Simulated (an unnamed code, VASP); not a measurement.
## Te2Mo in two plane-wave programs

Wanted: the spread between two codes on one cell, functional and k mesh. The cell is taken from a series of runs on this material, whose earlier steps may have relaxed, scaled, displaced or heated it; both programs get it as it stands.

Method: plane waves, with VASP 6.6.1 beside it; PBE, in the unnamed code.

## Step 1: Set-up

The cell holds 3 atoms: 1 Mo and 2 Te. Its edges and angles: a = 3.555 Å, b = 3.555 Å, c = 30.400 Å, α = 90.0°, β = 90.0°, γ = 120.0°. Vacuum lies along c.

## Step 2: VASP: single point, PBE

A single point takes one fixed geometry, so differences don't come from the geometry; what else differs is listed under the comparison.

Lines of VASP's logs that name or quote its potential files are left out.

The input, INCAR:

```
SYSTEM = Te2Mo
PREC = Accurate
ENCUT = 400
EDIFF = 1E-06
NELM = 120
ISMEAR = -1
SIGMA = 0.02
LREAL = .FALSE.
ALGO = Normal
GGA = PE
NBANDS = 19
LASPH = .TRUE.
LORBIT = 11
LWAVE = .FALSE.
LCHARG = .FALSE.
ISIF = 2
LDIPOL = .TRUE.
IDIPOL = 3
DIPOL = 0.5 0.5 0.5
LVHAR = .TRUE.
GGA_COMPAT = .FALSE.
EFERMI = MIDGAP
NELMDL = -8
```

The input, POSCAR:

```
Te2Mo
1.0
    3.5550178363      0.0000000000      0.0000000000
   -1.7775089182      3.0787357571      0.0000000000
    0.0000000000      0.0000000000     30.4000000000
Mo Te
1 2
Direct
    0.3333333333      0.6666666667      0.5000000000
    0.6666666666      0.3333333334      0.5594686411
    0.6666666666      0.3333333334      0.4405313589
```

The input, KPOINTS:

```
Automatic mesh
0
Gamma
6 6 1
0 0 0
```

PAW data sets: Mo_sv and Te (PBE family, release 64).

Started as:

```bash
$ mpirun -np 1 vasp_std
```

Numbers of over 12 decimals in the logs are rounded to 6 here.

What it wrote:

```text
[banner, memory and clock lines left out]
running    1 mpi-ranks, on    1 nodes
 distrk:  each k-point on    1 cores,    1 groups
 distr:  one band on    1 cores,    1 groups

 POSCAR found type information on POSCAR MoTe
 POSCAR found :  2 types and       3 ions
 LDA part: xc-table for (Slater+PW92), standard interpolation
 POSCAR, INCAR and KPOINTS ok, starting setup
 FFT: planning ... GRIDC
 FFT: planning ... GRID_SOFT
 FFT: planning ... GRID
 WAVECAR not read
 entering main loop
       N       E                     dE             d eps       ncg     rms          rms(c)
DAV:   1     0.107355803715E+03    0.10736E+03   -0.11140E+04   378   0.810E+02
DAV:   2    -0.894466705773E+01   -0.11630E+03   -0.11367E+03   357   0.171E+02
DAV:   3    -0.184986086585E+02   -0.95539E+01   -0.94246E+01   385   0.422E+01
DAV:   4    -0.187003584243E+02   -0.20175E+00   -0.20127E+00   384   0.636E+00
DAV:   5    -0.187027342325E+02   -0.23758E-02   -0.23756E-02   365   0.779E-01
DAV:   6    -0.187027769016E+02   -0.42669E-04   -0.42669E-04   381   0.875E-02
DAV:   7    -0.187027774566E+02   -0.55503E-06   -0.55502E-06   376   0.102E-02
DAV:   8    -0.187027774650E+02   -0.84056E-08   -0.81667E-08   288   0.113E-03    0.145E+01
DAV:   9    -0.183287755947E+02    0.37400E+00   -0.50749E+00   283   0.126E+01    0.620E+00
DAV:  10    -0.183180927622E+02    0.10683E-01   -0.53194E+00   281   0.109E+01    0.465E+00
DAV:  11    -0.180245126709E+02    0.29358E+00   -0.13724E+00   275   0.606E+00    0.132E+00
DAV:  12    -0.180271335227E+02   -0.26209E-02   -0.10828E-01   317   0.179E+00    0.831E-01
DAV:  13    -0.180210047574E+02    0.61288E-02   -0.27805E-02   309   0.969E-01    0.222E-01
DAV:  14    -0.180207037248E+02    0.30103E-03   -0.10376E-03   352   0.191E-01    0.897E-02
[...]
DAV:  19    -0.180208686850E+02   -0.76969E-04   -0.83402E-06   307   0.107E-02    0.466E-03
DAV:  20    -0.180209366211E+02   -0.67936E-04   -0.38739E-06   264   0.604E-03    0.308E-03
DAV:  21    -0.180209649531E+02   -0.28332E-04   -0.53751E-07   271   0.198E-03    0.142E-03
DAV:  22    -0.180209784959E+02   -0.13543E-04   -0.45993E-07   246   0.157E-03    0.930E-04
DAV:  23    -0.180209865894E+02   -0.80936E-05   -0.24185E-07   247   0.146E-03    0.716E-04
DAV:  24    -0.180209897124E+02   -0.31230E-05   -0.67177E-08   215   0.900E-04    0.337E-04
DAV:  25    -0.180209915528E+02   -0.18404E-05   -0.23533E-08   182   0.454E-04    0.218E-04
DAV:  26    -0.180209924117E+02   -0.85885E-06   -0.13069E-08   183   0.309E-04
   1 F= -.18020992E+02 E0= -.18020992E+02  d E =-.264188E-12
```

Parts of OUTCAR (step 2):

```text
ion  position               nearest neighbor table
   1  0.333  0.667  0.500-   2 2.74   3 2.74   2 2.74   3 2.74   2 2.74   3 2.74
   2  0.667  0.333  0.559-   1 2.74   1 2.74   1 2.74   3 3.62
   3  0.667  0.333  0.441-   1 2.74   1 2.74   1 2.74   2 3.62

  LATTYP: Found a hexagonal cell.
 ALAT       =     3.5550178363
 C/A-ratio  =     8.5512932424

 Subroutine GETGRP returns: Found 12 space group operations
 (whereof 12 operations were pure point group operations)

The static configuration has the point symmetry D_3h.

 Found      7 irreducible k-points:

   k-points           NKPTS =      7   k-points in BZ     NKDIM =      7   number of bands    NBANDS=     19

   dimension x,y,z NGX =    24 NGY =   24 NGZ =  200
   dimension x,y,z NGXF=    48 NGYF=   48 NGZF=  400

   ENCUT  =  400.0 eV  29.40 Ry    5.42 a.u.   5.80  5.80 49.57*2*pi/ulx,y,z

   NELECT =      26.0000    total number of electrons

 k-points in reciprocal lattice and weights: Automatic mesh
   0.00000000  0.00000000  0.00000000       0.028
   0.16666667  0.00000000  0.00000000       0.167
   0.33333333 -0.00000000  0.00000000       0.167
   0.50000000  0.00000000  0.00000000       0.083
   0.16666667  0.16666667  0.00000000       0.167
   0.33333333  0.16666667  0.00000000       0.333
   0.33333333  0.33333333  0.00000000       0.056

 dipolmoment           0.000000      0.000000     -0.000000 electrons x Angstroem

 average (electrostatic) potential at core
       1 -83.4316       2 -96.1073       3 -96.1073

 E-fermi :  -1.4442

 k-point     1 :       0.0000    0.0000    0.0000
  band No.  band energies     occupation
    ...
      9      -3.6241      2.00000
     10      -3.6241      2.00000
     11      -2.8566      2.00000
     12      -2.8566      2.00000
     13      -2.4291      2.00000
     14       1.0643      0.00000
     15       1.0643      0.00000
     16       1.3397      0.00000
     17       1.3397      0.00000
     18       2.2117      0.00000
    ...

 k-point     2 :       0.1667    0.0000    0.0000
  band No.  band energies     occupation
    ...
      9      -4.2835      2.00000
     10      -3.3285      2.00000
     11      -3.2899      2.00000
     12      -2.7929      2.00000
     13      -2.5211      2.00000
     14      -0.0275      0.00000
     15       0.1793      0.00000
     16       0.6679      0.00000
     17       1.3259      0.00000
     18       2.6962      0.00000
    ...

 k-point     3 :       0.3333   -0.0000    0.0000
  band No.  band energies     occupation
    ...
      9      -5.4468      2.00000
     10      -3.9683      2.00000
     11      -3.4064      2.00000
     12      -2.9237      2.00000
     13      -2.6657      2.00000
     14      -0.5076      0.00000
     15      -0.2560      0.00000
     16       0.6437      0.00000
     17       1.5988      0.00000
     18       3.5092      0.00000
    ...

  Total       -0.1040278     -0.1040278     -0.0395236      0.0000000      0.0000000     -0.0000000
  in kB       -0.5009246     -0.5009246     -0.1903178      0.0000000      0.0000000     -0.0000000
  external PRESSURE =      -0.3973890 kB  Pullay stress =       0.0000000 kB

  energy-cutoff  :      400.00
  volume of cell :      332.73
      direct lattice vectors                 reciprocal lattice vectors
     3.555017836  0.000000000  0.000000000     0.281292541  0.162404324  0.000000000
    -1.777508918  3.078735757  0.000000000     0.000000000  0.324808648  0.000000000
     0.000000000  0.000000000 30.400000000     0.000000000  0.000000000  0.032894737

 POSITION                                       TOTAL-FORCE (eV/Angst)
 -----------------------------------------------------------------------------------
     -0.00000      2.05249     15.20000        -0.000000     -0.000000      0.000000
      1.77751      1.02625     17.00785         0.000000      0.000000      0.019275
      1.77751      1.02625     13.39215         0.000000      0.000000     -0.019275
 -----------------------------------------------------------------------------------
    total drift:                                0.000001     -0.000000     -0.000000

  FREE ENERGIE OF THE ION-ELECTRON SYSTEM (eV)
  ---------------------------------------------------
  free  energy   TOTEN  =       -18.0209924117 eV

  energy  without entropy=      -18.0209924117  energy(sigma->0) =      -18.02099241

 vacuum level on the upper side and lower side of the slab         2.900         2.900

 total charge
# of ion       s       p       d       tot
------------------------------------------
    1        2.250   6.142   3.957  12.348
    2        1.383   1.975   0.058   3.416
    3        1.383   1.975   0.058   3.416
--------------------------------------------------
tot          5.017  10.091   4.073  19.181

[... 3 further parts left out ...]
```

## Step 3: unnamed code: single point, PBE

The unnamed code runs on its default PAW (the set named soft_2) files.

The same cell, functional, mesh and smearing now go to the unnamed code, which takes its cutoff from its data sets.

The input, input.yaml:

```yaml
crystal:
  lattice:
    - [3.5550178363, 0.0, 0.0]
    - [-1.7775089182, 3.0787357571, 0.0]
    - [0.0, 0.0, 30.4]
  atoms:
    - { symbol: Mo, position: [0.3333333333, 0.6666666667, 0.5] }
    - { symbol: Te, position: [0.6666666667, 0.3333333333, 0.5594686411] }
    - { symbol: Te, position: [0.6666666667, 0.3333333333, 0.4405313589] }
  periodic: [true, true, false]
kpoints:
  mp_grid: { grid: [6, 6, 1] }
  band_path:
    path:
      - [0, 0, 0]
      - [0.5, 0, 0]
      - [0.3333333333333, 0.3333333333333, 0]
      - [0, 0, 0]
    npoints: 10
hamiltonian:
  xc: pbe
scf:
  occupations: { method: fermi_dirac, width: 0.02 }
  n_extra_bands: 5
output:
  eigenvalues: true
  forces: true
  stress: true
  write_density: true
  write_potential: true
  elf: true
  volumetric_format: npy
```

Started as:

```bash
$ dft run input.yaml --threads 3 --pin off --max-ram 92160MiB --backend cuda --events-out ev --progress --plain --runs-dir out --devices 1 --max-vram 13GiB
```

What it wrote:

```text
scf.n_extra_bands = 5 over 23 filled bands (N_el = 46.0): the run solves 28 bands
GPUs: using 1 of 1 available (devices: 1).
Engine: dft, x86_64-unknown-linux-gnu
Pseudopotentials: kind: paw
Pseudopotential: Mo, paw, valence charge 14, recommended cutoff 420 eV (normal), Mo.paw
Pseudopotential: Te, paw, valence charge 16, recommended cutoff 420 eV (normal), Te.paw
Functional definition: PBE
  parameter kappa = 0.804
  parameter beta = 0.066725
  exchange = pbe_x(kappa = kappa, mu = beta*pi^2/3)
  correlation = pbe_c(beta = beta)
device memory: the entry about to start is reckoned to put 4.2 GiB on a device that reports 49.8 GiB free (of which the cap on the GPU budget leaves the run 13.0 GiB)
GPU FFT provider: cuFFT
GPU libraries: cuBLAS 13.8.2, cuFFT 12.4.0, cuSOLVER 12.3.4
Crystal: 3 atoms, lattice volume = 332.727 Å³
Basis set: ecut = 420 eV, 6407 PW (Γ), exchange–correlation on 48×48×432 points (8 copies of the dense FFT grid, shifted against one another)
Bands: 28, of which v1, the nominal top of the filled ones, is band 23 counted from 1 (22 counted from 0)
Symmetry: 12 space group operations
Space group: P-6m2 (ITA 187), of the structure as read, at distance tolerance 6.9e-5 Å
k-points: 7 of 36 (time reversal used)
Non-local potential: Mo, projectors of the file, l = 0: 3, l = 1: 2, l = 2: 2, l = 3: 1
Non-local potential: Te, projectors of the file, l = 0: 2, l = 1: 2, l = 2: 2, l = 3: 2
PAW form: soft (Blöchl's): semilocal exchange-correlation on the pseudo side does not see the compensation charge
PAW one-centre angular grid: Mo, 590 points (default); XC on 64 Gauss nodes
PAW one-centre angular grid: Te, 590 points (default); XC on 64 Gauss nodes
Initial density: superposition of atomic densities (neutral atoms: chi_scale 0, normalization atom), corrected by the library's trained network
Initial wavefunctions: pseudopotential atomic-orbital guess
GPU buffer pool allocated for 124416 grid points (all kernels)
GPU transforms: local potential and band sums: pruned to the plane-wave sphere, on 24×24×216
Functional: x = pbe(κ = 0.804, μ = 0.219515), c = pbe(β = 0.066725)
SCF iter   1: F=—  HF=-18916.720097 eV  |F-HF|=—  |Δ(HF+E_count)|=         —  Δρ=2.28e-3  dr2=6.03e-3  ethr=1.77e-3  ⟨swp⟩=17.4  Hψ=1533  notcnv=0
preconditioner: auto → Resta (q_TF=auto, 1.962 Å⁻¹)  ε∞=2.5  [insulator: Δε(μ)=1.091 eV  Ē_g=7.161 eV  σ=0.020 eV  W_gap=1.00  n_scr=18 (ndim 8)  ℏωp=8.6 eV  f_vac=0.747  D(μ)=0.00/eV (n_scr^D=0)  ε∞_Penn≈2.5  vacuum switching on, ρ_ref=3.7e-3 e/Å³]
SCF iter   2: F=—  HF=-18916.724869 eV  |F-HF|=—  |Δ(HF+E_count)|=   4.77e-3  Δρ=1.20e-3  dr2=1.63e-3  ethr=1.31e-5  ⟨swp⟩=4.0  Hψ=524  notcnv=0  defer=6
SCF iter   3: F=—  HF=-18916.727728 eV  |F-HF|=—  |Δ(HF+E_count)|=   2.86e-3  Δρ=5.14e-4  dr2=2.53e-3  ethr=3.54e-6  ⟨swp⟩=3.3  Hψ=380  notcnv=0  defer=6
SCF iter   4: F=—  HF=-18916.727554 eV  |F-HF|=—  |Δ(HF+E_count)|=   1.74e-4  Δρ=1.47e-4  dr2=1.67e-4  ethr=3.54e-6  ⟨swp⟩=2.3  Hψ=265  notcnv=0  defer=6
SCF iter   5: F=—  HF=-18916.727632 eV  |F-HF|=—  |Δ(HF+E_count)|=   7.77e-5  Δρ=3.46e-5  dr2=2.98e-6  ethr=3.63e-7  ⟨swp⟩=2.9  Hψ=304  notcnv=0  defer=6
SCF iter   6: F=—  HF=-18916.727758 eV  |F-HF|=—  |Δ(HF+E_count)|=   1.26e-4  Δρ=9.72e-6  dr2=8.17e-7  ethr=6.48e-9  ⟨swp⟩=4.1  Hψ=462  notcnv=0  defer=6
SCF iter   7: F=-18916.727758 eV  HF=-18916.727758 eV  |F-HF|=1.17e-8  |Δ(HF+E_count)|=   4.51e-7  Δρ=1.91e-6  dr2=1.34e-8  ethr=2.17e-10  ⟨swp⟩=23.6  Hψ=2223  notcnv=0
SCF 1 converged in 7 iterations: F = -18916.727758 eV  dr2 = 1.34e-8
  greatest PAW one-centre occupation: 0.998 electrons in one spin orbital (limit 2), on the Mo atom at site 0 (counted from 0), in its partial waves of l = 0
device memory: the entry about to start is reckoned to put 2.9 GiB on a device that reports 49.3 GiB free (of which the cap on the GPU budget leaves the run 13.0 GiB)
NSCF: frozen V_eff on 31 k-points
WARN: The output density's exchange-correlation potential varies sharply where the density is thin. Do not read a vacuum level from v_tot or v_xc, or from such a field of the output density. On a cell that repeats whose density bears no net charge and no dipole along the vacuum's axis use v_es (v_loc + v_h of the components); under efield.dipole_correction with no amplitude use v_es + v_field, which holds any externa [...]
SCF converged after 7 iterations
Free energy (F): -18916.727758 eV
Harris-Foulkes:  -18916.727758 eV  (|F-HF|=1.17e-8)
Internal energy: -18916.727758 eV  (E = F + TS)
E sigma→0 (E₀):  -18916.727758 eV
Fermi energy:    -4.331129 eV
--- Per-component energies (eV) ---
  E_band       = -1360.400054
  E_kinetic    = 802.737823
  E_local      = -104137.953553  (includes V_loc(G=0)·N_el)
  E_nonlocal   = -476.425435
  E_hartree    = 51896.800037
  E_xc         = -431.955090
  E_vxc        = -437.158278  (∫ρ·V_xc dr)
  E_paw        = -12526.921732  (= ΣΔE_a)
  E_vpaw       = -905.183079  (= ΣTr[D̂ρ^β])
  E_aug_tail   = -0.000319  (compensation charges beyond the density's cutoff)
  E_ewald      = 45956.990510
  E_smearing   = -0.000000  (= −TS)
  E_closure    = -0.000000  (closes the sum)
  Σ components = -18916.727758   (vs F -18916.727758, Δ=0.00e0)
--- Forces (eV/Å), atoms counted from 1 ---
  atom   1  Mo     0.00000000    -0.00000000     0.00000000
  atom   2  Te    -0.00000000    -0.00000000     0.00510786
  atom   3  Te    -0.00000000    -0.00000000    -0.00510786
  max |Σ_I F_I| component: 1.16e-17 eV/Å
--- 2D stress c σ (N/m, compression-positive) ---
       -0.006760       0.000000       0.000000
        0.000000      -0.006760       0.000000
        0.000000       0.000000       0.000000
  P = ½ c Tr σ = -0.0068 N/m
--- Band table (eV; the first three rows and the last of 7) ---
  k-point 0: bands = [... 19 lower, -6.5071, -5.7421, -5.7421, -5.3212, -1.8309 (-1.8309°), -1.8309 (-1.8309°), -1.5601, -1.5601, ... 1 higher]
  k-point 1: bands = [... 19 lower, -6.2125, -6.1753, -5.6905, -5.4126, -2.9223, -2.7126, -2.2286, -1.5709, ... 1 higher]
  k-point 2: bands = [... 19 lower, -6.8536, -6.3089, -5.8120, -5.5528, -3.3999, -3.1481, -2.2459, -1.2996, ... 1 higher]
  k-point 6: bands = [... 19 lower, -7.7810, -7.7768, -6.5928, -4.8691, -3.7931, -2.9903, -2.3719, -0.8679, ... 1 higher]
  ° read free of the cell's end (the report's vacuum.weakly_bound_levels)
```

Wall time 11 s (1 × NVIDIA H100 80GB HBM3 (shared by up to 6 runs) with 3 threads of AMD EPYC 7R13 (Zen 3), shared host); peak memory 1 GiB.

Reading the cycles: dr2 is the Hartree energy of the density residual (eV), the measure of convergence; HF is the Harris–Foulkes estimate of the energy, which meets the free energy F at convergence.

## Step 4: Differences

Known differences besides the potentials themselves: the unnamed code cuts the interaction across the vacuum, VASP repeats the sheet with a dipole correction (LDIPOL); the data sets hold 46 valence electrons in the unnamed code (on its default PAW (the set named soft_2) files) and 26 in VASP; the cutoff is 420 eV in the unnamed code and 400 eV in VASP. Total energies have different zeros and are not compared.

The two programs side by side:

```tsv
quantity	unnamed code	VASP	difference
gap on the k mesh (eV)	1.076	1.075	+0.001
```

The largest component of a force difference here is 14 meV/Å. A gap on the mesh is an upper bound, since the band edges may lie between its points. Where the cell holds vacuum, a pressure given here is an average over it and none of the material.

## Step 5: Results

```json
{
  "difference in gap on the k mesh (single point, PBE)": "9.9e-4 eV",
  "r.m.s. force difference (single point, PBE)": "6.7 meV/Å"
}
```

The r.m.s. force difference is 6.7 meV/Å (single point, PBE), within the 12 meV/Å picked in this series as the mark of a large difference. The data sets hold unlike numbers of valence electrons (46 in the unnamed code and 26 in VASP), so part of the differences may come from the potentials. How closely two codes agree says nothing of how well the functional describes the real material.

[Lines on the potential files, build, host, timing and source positions are cut from VASP's logs without a mark.]

[Logs are printed without paths, hosts, clocks, repeated set-up lines and the standing remarks that a program may print on its own settings, such as how far it seeks lower states.]

[Hosts, paths, dates, database ids (printed as entryN), source tags and the programs' standing remarks are cut or masked in the printed files.]

[VASP runs that did not converge can be left out without a line of their own.]
